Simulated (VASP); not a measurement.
Input:

```yaml
crystal:
  lattice:
    - [0.00000, 3.45066, 3.45066]
    - [3.45066, 0.00000, 3.45066]
    - [3.45066, 3.45066, 0.00000]
  atoms:
    - { symbol: Mg, position: [0.25000, 0.25000, 0.25000] }
    - { symbol: Mg, position: [0.75000, 0.75000, 0.75000] }
    - { symbol: Sn, position: [0.00000, 0.00000, 0.00000] }
```

Calculation: rev-vdW-DF2, VASP's PBE PAW potentials (set 64) (plane waves; VASP). Run with 520 eV cut-off, 8×8×8 Γ-centred mesh, first-order Methfessel-Paxton smearing of 0.10 eV, potentials Mg Sn_d.

**Question.** Give the stress tensor in GPa (positive for a compressed cell).

**Answer.** 
```
-2.21   0.00   0.00
 0.00  -2.21   0.00
 0.00   0.00  -2.21
```
The pressure is its mean diagonal, -2.21 GPa.

The compound is Mg2Sn in the antifluorite structure. This cell is one point of a volume scan, at 1.06 of the reference volume.
